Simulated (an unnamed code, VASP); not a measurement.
# PbO: VASP beside the unnamed code

One calculation is typed for both programs; each brings its own data sets. How far apart do they land? The cell is generated by rule, not measured, and may not be a known phase. Of the first pair: The cell is taken from a series of runs on this material, whose earlier steps may have relaxed, scaled, displaced or heated it; both programs get it as it stands.

Program: the unnamed code. Level of theory: plane waves, with VASP 6.6.1 beside it; PBEsol. Results are calculated unless marked as measured.

### 1. The structure

The structure is hexagonal, space group P6_3/mmc (No. 194). Conventional cell: a = 4.239 Å, b = 4.239 Å, c = 5.243 Å, α = 90.00°, β = 90.00°, γ = 120.00°. Nearest to Pb lie 5 O at 2.45 to 2.62 Å. O has 5 Pb at 2.45 to 2.62 Å nearest. Farther neighbours and most contacts between anions are not listed.

### 2. VASP: relaxation of cell and atoms, PBEsol, pair 1

The relaxed volume is the usual yardstick between codes: in a stiff, nearly cubic crystal its relative difference is about their pressure difference at one cell divided by the bulk modulus.

Lines of VASP's logs that name or quote its potential files are left out.

Input file INCAR:

```
SYSTEM = PbO
PREC = Accurate
ENCUT = 600
EDIFF = 1E-07
NELM = 120
ISMEAR = 0
SIGMA = 0.01
LREAL = .FALSE.
ALGO = Normal
GGA = PS
NBANDS = 26
LORBIT = 11
LWAVE = .FALSE.
LCHARG = .FALSE.
ISIF = 3
IBRION = 2
NSW = 80
EDIFFG = -0.005
LASPH = .TRUE.
GGA_COMPAT = .FALSE.
NELMIN = 4
EFERMI = MIDGAP
KPAR = 2
```

Input file POSCAR:

```
PbO
1.0
    4.2390600000      0.0000030000      0.0000000000
   -2.1195320000      3.6711320000      0.0000000000
    0.0000000000      0.0000000000      5.2433490000
Pb O
2 2
Direct
    0.3333331307      0.6666665759      0.2499999523
    0.6666666334      0.3333334241      0.7500000477
    0.6666666334      0.3333334241      0.2499999523
    0.3333331307      0.6666665759      0.7500000477
```

Input file KPOINTS:

```
Automatic mesh
0
Gamma
10 10 4
0 0 0
```

PAW data sets: Pb_d and O (PBE family, release 64).

Run with:

```console
> mpirun -np 2 vasp_std
```

Numbers of over 12 decimals in the logs are rounded to 6 here.

Log:

```text
[banner, memory and clock lines left out]
running    2 mpi-ranks, on    1 nodes
 distrk:  each k-point on    1 cores,    2 groups
 distr:  one band on    1 cores,    1 groups

 POSCAR found type information on POSCAR PbO
 POSCAR found :  2 types and       4 ions
|                                                                             |
|               ----> ADVICE to this user running VASP <----                  |
|                                                                             |
|     You enforced a specific xc type in the INCAR file but a different       |
|     [... a line on the potential file left out ...]
|     I HOPE YOU KNOW WHAT YOU ARE DOING!                                     |
|                                                                             |

 LDA part: xc-table for (Slater+PW92), standard interpolation
 POSCAR, INCAR and KPOINTS ok, starting setup
 FFT: planning ... GRIDC
 FFT: planning ... GRID_SOFT
 FFT: planning ... GRID
 WAVECAR not read
 entering main loop
       N       E                     dE             d eps       ncg     rms          rms(c)
DAV:   1     0.491340552137E+03    0.49134E+03   -0.22031E+04  2184   0.201E+03
DAV:   2     0.421646847595E+02   -0.44918E+03   -0.43660E+03  2232   0.492E+02
DAV:   3    -0.229673039902E+02   -0.65132E+02   -0.63127E+02  2900   0.198E+02
DAV:   4    -0.261622911047E+02   -0.31950E+01   -0.31781E+01  2618   0.454E+01
DAV:   5    -0.262476363359E+02   -0.85345E-01   -0.85319E-01  2546   0.781E+00    0.115E+01
DAV:   6    -0.225794530305E+02    0.36682E+01   -0.24498E+01  3262   0.362E+01    0.673E+00
DAV:   7    -0.221278732479E+02    0.45158E+00   -0.37989E+00  2844   0.149E+01    0.233E+00
DAV:   8    -0.221098887803E+02    0.17984E-01   -0.89142E-01  2208   0.691E+00    0.174E+00
DAV:   9    -0.220745169099E+02    0.35372E-01   -0.10400E-01  2644   0.245E+00    0.263E-01
DAV:  10    -0.220763632402E+02   -0.18463E-02   -0.95634E-03  2518   0.577E-01    0.156E-01
DAV:  11    -0.220762969645E+02    0.66276E-04   -0.96703E-04  3504   0.291E-01    0.671E-02
DAV:  12    -0.220763001813E+02   -0.32169E-05   -0.20905E-04  2334   0.995E-02    0.106E-02
DAV:  13    -0.220763016565E+02   -0.14751E-05   -0.19975E-05  3514   0.381E-02    0.354E-03
DAV:  14    -0.220763024059E+02   -0.74949E-06   -0.21577E-06  3124   0.145E-02    0.117E-03
DAV:  15    -0.220763026288E+02   -0.22283E-06   -0.21378E-07  1838   0.422E-03    0.368E-04
DAV:  16    -0.220763025937E+02    0.35040E-07   -0.67510E-08  1222   0.221E-03
   1 F= -.22076303E+02 E0= -.22076303E+02  d E =-.220763E+02
 curvature:   0.00 expect dE= 0.000E+00 dE for cont linesearch  0.000E+00
 trial: gam= 0.00000 g(F)=  0.470E-40 g(S)=  0.130E-04 ort = 0.000E+00 (trialstep = 0.100E+01)
 search vector abs. value=  0.130E-04
 bond charge predicted
       N       E                     dE             d eps       ncg     rms          rms(c)
DAV:   1    -0.220764507772E+02   -0.14815E-03   -0.46287E-03  2590   0.956E-01    0.733E-02
DAV:   2    -0.220763336653E+02    0.11711E-03   -0.49935E-04  2520   0.228E-01    0.261E-02
DAV:   3    -0.220763118939E+02    0.21771E-04   -0.72250E-05  2866   0.139E-01    0.131E-02
DAV:   4    -0.220763077518E+02    0.41422E-05   -0.22715E-05  3028   0.610E-02    0.354E-03
DAV:   5    -0.220763083180E+02   -0.56627E-06   -0.28772E-06  2960   0.216E-02    0.164E-03
DAV:   6    -0.220763083172E+02    0.83128E-09   -0.46568E-07  1978   0.104E-02
   2 F= -.22076308E+02 E0= -.22076308E+02  d E =-.572347E-05
 trial-energy change:   -0.000006  1 .order   -0.000006   -0.000013    0.000000
 step:   0.9625(harm=  0.9722)  dis= 0.00000  next Energy=   -22.076308 (dE=-0.573E-05)
 reached required accuracy - stopping structural energy minimisation
```

Hardware: 2 MPI ranks of Intel Xeon 6975P-C (Granite Rapids), shared host.

OUTCAR, selected parts (step 2):

```text
ion  position               nearest neighbor table
   1  0.333  0.667  0.250-   3 2.45   3 2.45   3 2.45   4 2.62   4 2.62   2 3.59   2 3.59   2 3.59
                             2 3.59   2 3.59   2 3.59
   2  0.667  0.333  0.750-   4 2.45   4 2.45   4 2.45   3 2.62   3 2.62   1 3.59   1 3.59   1 3.59
                             1 3.59   1 3.59   1 3.59
   3  0.667  0.333  0.250-   1 2.45   1 2.45   1 2.45   2 2.62   2 2.62
   4  0.333  0.667  0.750-   2 2.45   2 2.45   2 2.45   1 2.62   1 2.62

  LATTYP: Found a hexagonal cell.
 ALAT       =     4.2390600000
 C/A-ratio  =     1.2369131364

 Subroutine GETGRP returns: Found 24 space group operations
 (whereof 12 operations were pure point group operations)

The static configuration has the point symmetry D_3d.
 The point group associated with its full space group is D_6h.

 Found     42 irreducible k-points:

   k-points           NKPTS =     42   k-points in BZ     NKDIM =     42   number of bands    NBANDS=     26

   dimension x,y,z NGX =    36 NGY =   36 NGZ =   42
   dimension x,y,z NGXF=    72 NGYF=   72 NGZF=   84

   ENCUT  =  600.0 eV  44.10 Ry    6.64 a.u.   8.47  8.47 10.47*2*pi/ulx,y,z

   NELECT =      40.0000    total number of electrons

 k-points in reciprocal lattice and weights: Automatic mesh
   0.00000000  0.00000000  0.00000000       0.003
   0.10000000  0.00000000  0.00000000       0.015
   0.20000000  0.00000000  0.00000000       0.015
   0.30000000  0.00000000  0.00000000       0.015
   0.40000000  0.00000000  0.00000000       0.015
   0.50000000  0.00000000  0.00000000       0.007
   0.10000000  0.10000000  0.00000000       0.015
   0.20000000  0.10000000  0.00000000       0.030
   0.30000000  0.10000000  0.00000000       0.030
[...]
0.40000000  0.20000000  0.50000000       0.015
   0.30000000  0.30000000  0.50000000       0.015

 average (electrostatic) potential at core
       1 -91.3270       2 -91.3270       3 -69.4891       4 -69.4891

 E-fermi :   5.9173

 k-point     1 :       0.0000    0.0000    0.0000
  band No.  band energies     occupation
    ...
     16       1.8360      2.00000
     17       1.8360      2.00000
     18       2.6872      2.00000
     19       2.7118      2.00000
     20       2.7118      2.00000
     21       9.1869      0.00000
     22       9.4341      0.00000
     23       9.4341      0.00000
     24      10.1318      0.00000
     25      10.1318      0.00000
    ...

 k-point     2 :       0.1000    0.0000    0.0000
  band No.  band energies     occupation
    ...
     16       1.7350      2.00000
     17       2.1428      2.00000
     18       2.6465      2.00000
     19       2.6726      2.00000
     20       2.8409      2.00000
     21       8.7924      0.00000
     22       9.1916      0.00000
     23       9.5565      0.00000
     24       9.9236      0.00000
     25      10.2816      0.00000
    ...

 k-point     3 :       0.2000    0.0000    0.0000
  band No.  band energies     occupation
    ...
     16       1.4922      2.00000
     17       2.5230      2.00000
     18       2.5634      2.00000
     19       2.7124      2.00000
     20       3.1729      2.00000
     21       7.9432      0.00000
     22       9.2201      0.00000
     23       9.4998      0.00000
     24       9.8269      0.00000
     25      10.7361      0.00000
    ...

  Total        0.0095302      0.0095302     -0.0030034      0.0000000      0.0000000      0.0000000
  in kB        0.1872272      0.1872272     -0.0590027      0.0000000      0.0000000      0.0000000
  external PRESSURE =       0.1051505 kB  Pullay stress =       0.0000000 kB

  energy-cutoff  :      600.00
  volume of cell :       81.55
      direct lattice vectors                 reciprocal lattice vectors
     4.238723478  0.000003000 -0.000000000     0.235919988  0.136208658 -0.000000000
    -2.119363739  3.670840564  0.000000000    -0.000000193  0.272417059  0.000000000
     0.000000000 -0.000000000  5.241356341     0.000000000  0.000000000  0.190790310

 POSITION                                       TOTAL-FORCE (eV/Angst)
 -----------------------------------------------------------------------------------
     -0.00000      2.44723      1.31034        -0.000000     -0.000000      0.000000
      2.11936      1.22362      3.93102         0.000000      0.000000      0.000000
      2.11936      1.22362      1.31034        -0.000000      0.000000     -0.000000
     -0.00000      2.44723      3.93102         0.000000     -0.000000     -0.000000
 -----------------------------------------------------------------------------------
    total drift:                                0.001868     -0.000155      0.000340

  FREE ENERGIE OF THE ION-ELECTRON SYSTEM (eV)
  ---------------------------------------------------
  free  energy   TOTEN  =       -22.0763083172 eV

  energy  without entropy=      -22.0763083172  energy(sigma->0) =      -22.07630832

 reached required accuracy - stopping structural energy minimisation

 total charge
# of ion       s       p       d       tot
------------------------------------------
    1        1.476   0.503   9.858  11.837
    2        1.476   0.503   9.858  11.837
    3        1.585   3.290   0.000   4.875
    4        1.585   3.290   0.000   4.875
--------------------------------------------------
tot          6.122   7.586  19.717  33.424

[... 3 further parts left out ...]
```

### 3. The unnamed code: relaxation of cell and atoms, PBEsol, pair 1

The unnamed code runs on its default PAW (the set named soft_2) files.

The same cell, functional and mesh now go to the unnamed code, which takes its cutoff from its data sets.

Input file input.yaml:

```yaml
crystal:
  lattice:
    - [4.2390597916, 2.965e-06, 0.0]
    - [-2.1195324636, 3.6711319852, 0.0]
    - [0.0, 0.0, 5.2433493857]
  atoms:
    - { symbol: Pb, position: [0.3333333333, 0.6666666667, 0.25] }
    - { symbol: Pb, position: [0.6666666667, 0.3333333333, 0.75] }
    - { symbol: O, position: [0.6666666667, 0.3333333333, 0.25] }
    - { symbol: O, position: [0.3333333333, 0.6666666667, 0.75] }
kpoints:
  mp_grid: { grid: [10, 10, 4] }
hamiltonian:
  xc: pbesol
scf:
  occupations: { method: fixed }
output:
  forces: true
  stress: true
  eigenvalues: true
  write_density: true
  write_potential: true
  elf: true
  volumetric_format: npy
relax:
  adjacent_minimum: "off"
  f_tol: 0.001
  max_steps: 60
  cell: { stress_tol: 0.01 }
```

Run with:

```console
> dft run input.yaml --threads 4 --pin off --max-ram 7168MiB --backend cpu --events-out ev --progress --plain --runs-dir out
```

Log:

```text
Engine: dft, aarch64-unknown-linux-gnu
Pseudopotentials: kind: paw
Pseudopotential: Pb, paw, valence charge 14, recommended cutoff 420 eV (normal), Pb.paw
Pseudopotential: O, paw, valence charge 6, recommended cutoff 420 eV (normal), O.paw
Functional definition: PBEsol
  exchange = pbesol_x
  correlation = pbesol_c
Crystal: 4 atoms, lattice volume = 81.598 Å³
Basis set: ecut = 420 eV, 1595 PW (Γ), exchange–correlation on 60×60×72 points (8 copies of the dense FFT grid, shifted against one another)
Bands: 24, of which v1, the nominal top of the filled ones, is band 20 counted from 1 (19 counted from 0)
Symmetry: 24 space group operations
Space group: P63/mmc (ITA 194), of the structure as read, at distance tolerance 4.3e-5 Å
k-points: 42 of 400
Non-local potential: Pb, projectors of the file, l = 0: 2, l = 1: 2, l = 2: 2, l = 3: 2
Non-local potential: O, projectors of the file, l = 0: 2, l = 1: 2, l = 2: 1
PAW form: soft (Blöchl's): semilocal exchange-correlation on the pseudo side does not see the compensation charge
PAW frozen core: Pb, regenerated for the run's functional, and the local potential with it (the file was generated under x = pbe(κ = 0.804, μ = 0.219515), c = pbe(β = 0.066725))
PAW frozen core: O, regenerated for the run's functional, and the local potential with it (the file was generated under x = pbe(κ = 0.804, μ = 0.219515), c = pbe(β = 0.066725))
PAW one-centre angular grid: Pb, 590 points (default); XC on 64 Gauss nodes
PAW one-centre angular grid: O, 110 points (default); XC on 64 Gauss nodes
Initial density: superposition of atomic densities (neutral atoms: chi_scale 0, normalization atom), corrected by the library's trained network
Initial wavefunctions: pseudopotential atomic-orbital guess
Functional: x = pbesol(κ = 0.804, μ = 0.123457), c = pbesol(β = 0.046)
SCF iter   1: F=—  HF=-24630.146968 eV  |F-HF|=—  |Δ(HF+E_count)|=         —  Δρ=1.95e-2  dr2=3.09e-1  ethr=1.77e-3  ⟨swp⟩=5.0  Hψ=3821  notcnv=0  defer=75
preconditioner: auto → Resta (q_TF=auto, 2.423 Å⁻¹)  ε∞=4.1  [insulator: Δε(μ)=1.055 eV  Ē_g=14.834 eV  n_scr=22 (ndim 8)  ℏωp=26.0 eV  f_vac=0.090  ε∞_Penn≈4.1]
SCF iter   2: F=—  HF=-24630.106401 eV  |F-HF|=—  |Δ(HF+E_count)|=   4.06e-2  Δρ=1.12e-2  dr2=8.35e-2  ethr=7.73e-4  ⟨swp⟩=2.0  Hψ=1732  notcnv=0  defer=79
SCF iter   3: F=—  HF=-24630.089479 eV  |F-HF|=—  |Δ(HF+E_count)|=   1.69e-2  Δρ=1.51e-3  dr2=8.89e-4  ethr=2.09e-4  ⟨swp⟩=2.0  Hψ=1331  notcnv=0  defer=81
SCF iter   4: F=—  HF=-24630.089426 eV  |F-HF|=—  |Δ(HF+E_count)|=   5.24e-5  Δρ=3.40e-4  dr2=1.26e-4  ethr=2.22e-6  ⟨swp⟩=2.1  Hψ=1902  notcnv=0  defer=82
SCF iter   5: F=—  HF=-24630.089415 eV  |F-HF|=—  |Δ(HF+E_count)|=   1.08e-5  Δρ=7.01e-5  dr2=3.46e-6  ethr=3.16e-7  ⟨swp⟩=2.0  Hψ=1289  notcnv=0  defer=66
SCF iter   6: F=—  HF=-24630.089394 eV  |F-HF|=—  |Δ(HF+E_count)|=   2.18e-5  Δρ=1.30e-5  dr2=1.81e-7  ethr=8.65e-9  ⟨swp⟩=2.0  Hψ=1319  notcnv=0  defer=49
SCF iter   7: F=-24630.089394 eV  HF=-24630.089394 eV  |F-HF|=1.48e-9  |Δ(HF+E_count)|=   1.77e-7  Δρ=4.12e-6  dr2=1.72e-8  ethr=2.50e-10  ⟨swp⟩=11.3  Hψ=8131  notcnv=0
SCF 1 converged in 7 iterations: F = -24630.089394 eV  dr2 = 1.72e-8
  greatest PAW one-centre occupation: 0.983 electrons in one spin orbital (limit 2), on the Pb atom at site 1 (counted from 0), in its partial waves of l = 2
relax step   1: F+E_penalty+E_count = -24630.08939383 eV  Δ(F+E_penalty+E_count) = +0.000e0 eV  max|allowed force component| = 2.961e-16 eV/Å  Δτ_max = 0.0000 Å  P = +0.003 GPa  Ω = 81.598 Å³  (7 SCF iters, dr2 threshold 1.00e-7 eV, accepted)
Initial density: handed on by an earlier stage of this run
Initial wavefunctions: pseudopotential atomic-orbital guess (no wavefunctions were taken with the density)
iter 1 solved again at ethr=8.55e-8 eV; its pass at ethr=3.10e-3 eV (dr2=3.42e-5 eV) is discarded
SCF iter   1: F=—  HF=-24630.089419 eV  |F-HF|=—  |Δ(HF+E_count)|=         —  Δρ=3.69e-6  dr2=1.32e-8  ethr=8.55e-8  ⟨swp⟩=3.7  Hψ=6899  notcnv=0  defer=83
preconditioner: auto → Resta (q_TF=auto, 2.423 Å⁻¹)  ε∞=4.1  [insulator: Δε(μ)=1.271 eV  Ē_g=14.867 eV  n_scr=22 (ndim 8)  ℏωp=26.0 eV  f_vac=0.091  ε∞_Penn≈4.1]
SCF iter   2: F=—  HF=-24630.089394 eV  |F-HF|=—  |Δ(HF+E_count)|=   2.48e-5  Δρ=1.97e-6  dr2=5.07e-9  ethr=3.29e-11  ⟨swp⟩=3.1  Hψ=2132  notcnv=0  defer=79
SCF iter   3: F=—  HF=-24630.089394 eV  |F-HF|=—  |Δ(HF+E_count)|=   4.96e-9  Δρ=7.48e-7  dr2=8.72e-10  ethr=1.27e-11  ⟨swp⟩=2.1  Hψ=1406  notcnv=0  defer=79
SCF iter   4: F=—  HF=-24630.089394 eV  |F-HF|=—  |Δ(HF+E_count)|=   1.12e-9  Δρ=5.63e-7  dr2=2.05e-10  ethr=2.18e-12  ⟨swp⟩=2.0  Hψ=1344  notcnv=0  defer=79
SCF iter   5: F=—  HF=-24630.089394 eV  |F-HF|=—  |Δ(HF+E_count)|=  5.46e-11  Δρ=4.96e-7  dr2=2.10e-10  ethr=1.00e-12  ⟨swp⟩=2.0  Hψ=1458  notcnv=0  defer=79
SCF iter   6: F=—  HF=-24630.089394 eV  |F-HF|=—  |Δ(HF+E_count)|=  2.55e-11  Δρ=2.17e-7  dr2=4.04e-11  ethr=1.00e-12  ⟨swp⟩=1.0  Hψ=1008  notcnv=0  defer=79
SCF iter   7: F=—  HF=-24630.089394 eV  |F-HF|=—  |Δ(HF+E_count)|=  7.28e-12  Δρ=5.25e-8  dr2=2.30e-12  ethr=1.00e-12  ⟨swp⟩=1.0  Hψ=1008  notcnv=0  defer=79
SCF iter   8: F=-24630.089394 eV  HF=-24630.089394 eV  |F-HF|=7.28e-12  |Δ(HF+E_count)|=  3.64e-12  Δρ=2.98e-9  dr2=5.16e-15  ethr=1.00e-12  ⟨swp⟩=9.5  Hψ=5659  notcnv=0
SCF 2 converged in 8 iterations: F = -24630.089394 eV  dr2 = 5.16e-15
relax step   2: F+E_penalty+E_count = -24630.08939384 eV  Δ(F+E_penalty+E_count) = -7.716e-9 eV  max|allowed force component| = 4.071e-16 eV/Å  Δτ_max = 0.0000 Å  P = +0.003 GPa  Ω = 81.598 Å³  stress off target by 8.21e-3 GPa  SCF on the basis re-selected at this cell (its energy is not comparable with the rows above)  (8 SCF iters)
basis re-selected at this cell: Δ(F+E_penalty+E_count) = -7.716e-9 eV, ΔP = +0.000 GPa vs the last step (what re-selecting the basis moved, of the pressure what is left beyond the Pulay correction that the steps carried, after the strain that the cell walked since its last selection, with what the two solves' SCF thresholds leave and, on support functions, any second-order correction that the steps lacked; it is no m [...]
SCF converged after 8 iterations
Free energy (F): -24630.089394 eV
Harris-Foulkes:  -24630.089394 eV  (|F-HF|=7.28e-12)
Internal energy: -24630.089394 eV  (E = F + TS)
E sigma→0 (E₀):  -24630.089394 eV
Fermi energy:    8.604805 eV
--- Per-component energies (eV) ---
  E_band       = -115.831353
  E_kinetic    = 921.026480
  E_local      = -2951.782886  (includes V_loc(G=0)·N_el)
  E_nonlocal   = 801.084964
  E_hartree    = 1149.426647
  E_xc         = -584.794507
  E_vxc        = -453.340939  (∫ρ·V_xc dr)
  E_paw        = -20809.500404  (= ΣΔE_a)
  E_vpaw       = -731.677017  (= ΣTr[D̂ρ^β])
  E_aug_tail   = 0.004747  (compensation charges beyond the density's cutoff)
  E_ewald      = -3155.749244
  E_core_change = 0.194809  (= ΣΔE_core)
  E_smearing   = -0.000000  (= −TS)
  E_closure    = -0.000000  (closes the sum)
  Σ components = -24630.089394   (vs F -24630.089394, Δ=0.00e0)
--- Forces (eV/Å), atoms counted from 1 ---
  atom   1  Pb     0.00000000    -0.00000000     0.00000000
  atom   2  Pb    -0.00000000     0.00000000     0.00000000
  atom   3  O      0.00000000    -0.00000000     0.00000000
  atom   4  O      0.00000000     0.00000000     0.00000000
  max |Σ_I F_I| component: 1.48e-16 eV/Å
--- Stress (GPa, compression-positive) ---
        0.008207      -0.000000       0.000000
        0.000000       0.008207       0.000000
        0.000000       0.000000      -0.007752
  P = ⅓ Tr σ = 0.0029 GPa (0.029 kbar)
--- Band table (eV; the first three rows and the last of 42) ---
  k-point 0: bands = [... 16 lower, 5.1596, 6.0098, 6.0327, 6.0327, 12.5038, 12.7613, 12.7613, 13.4563]
  k-point 1: bands = [... 16 lower, 5.3129, 5.9380, 5.9380, 6.6381, 12.0029, 12.6671, 12.6671, 13.1530]
  k-point 2: bands = [... 16 lower, 5.6542, 5.6542, 7.1234, 7.1234, 11.8540, 11.8540, 12.7256, 12.7256]
  k-point 41: bands = [... 16 lower, 6.3479, 6.3479, 8.6048, 8.6048, 9.8762, 9.8762, 11.9152, 11.9152]
--- Relaxed structure (1 steps of the walk, 1 accepted, 1 SCFs on fresh bases) ---
  F+E_penalty+E_count = -24630.08939384 eV   max|allowed force component| = 4.071e-16 eV/Å   (the final SCF, on the basis selected at the relaxed cell)
  cell:  # Å, volume = 81.5978 Å³
    - [4.239060, 2.9650200211561925e-6, 0.0]
    - [-2.119532, 3.671132, 0.0]
    - [0.0, 0.0, 5.2433493857]
  atoms:
    - { symbol: Pb, position: [0.333333, 0.666667, 0.25] }
    - { symbol: Pb, position: [0.666667, 0.333333, 0.75] }
    - { symbol: O, position: [0.666667, 0.333333, 0.25] }
    - { symbol: O, position: [0.333333, 0.666667, 0.75] }
```

Wall time 18 s (4 threads of Arm Neoverse N1, overloaded host).

### 4. Side by side

Known differences besides the potentials themselves: fixed occupations in the unnamed code, narrow Gaussian smearing in VASP; the cutoff is 420 eV in the unnamed code and 600 eV in VASP; the unnamed code makes its cores anew for this functional, VASP keeps those of its PBE data sets; the unnamed code adds a Pulay correction to the stress that steers its cell, VASP none. Total energies have different zeros and are not compared.

Compared:

| quantity | unnamed code | VASP | difference |
| --- | --- | --- | --- |
| volume (Å³) | 81.60 | 81.55 | +0.05 % |
| edge a after relaxation, in the typed setting (Å) | 4.239 | 4.239 | +0.01 % |
| edge c after relaxation, in the typed setting (Å) | 5.243 | 5.241 | +0.04 % |

(Part 1 of 2 ends here.)

[Lines on the potential files, build, host, timing and source positions are cut from VASP's logs without a mark.]

[Logs are printed without paths, hosts, clocks, repeated set-up lines and the standing remarks that a program may print on its own settings, such as how far it seeks lower states.]

[Hosts, paths, dates, database ids (printed as entryN), source tags and the programs' standing remarks are cut or masked in the printed files.]

[VASP runs that did not converge can be left out without a line of their own.]
